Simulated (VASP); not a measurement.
Given:

```
Cs
1.0
   -1.89431     1.89431     1.89431
    1.89431    -1.89431     1.89431
    1.89431     1.89431    -1.89431
Cs
1
Direct
  0.00000   0.00000   0.00000
```

Computed with LDA (Ceperley-Alder, Perdew-Zunger), VASP's LDA PAW potentials (set 64) (plane waves; VASP 6.6.1). Settings: 500 eV cut-off, 14×14×14 Γ-centred mesh, first-order Methfessel-Paxton smearing of 0.10 eV, potentials Cs_sv.

Energy and stress use the plane-wave basis of the starting cell.

### Question
The ions, cell shape and volume at an external pressure of 30.0 GPa are relaxed. Which structure does the run end with?

### Answer

```
Cs
1.0
   -1.84151     1.84151     1.84151
    1.84151    -1.84151     1.84151
    1.84151     1.84151    -1.84151
Cs
1
Direct
  0.00000   0.00000   0.00000
```
Space group Im-3m (229), at a tolerance of 0.03 Å.

### Question
How do energy and volume change from the first to the last step?

### Answer
The energy (σ→0) changes by +339.6 meV/atom and the volume by -8.1 %, in 4 ionic steps.

The crystal is Cs held in the bcc structure, which is hypothetical at this pressure: real caesium leaves bcc for other phases at far lower pressure. This run relaxes it under an external pressure of 30 GPa. Symmetry was kept, so distortions that lower it aren't found.
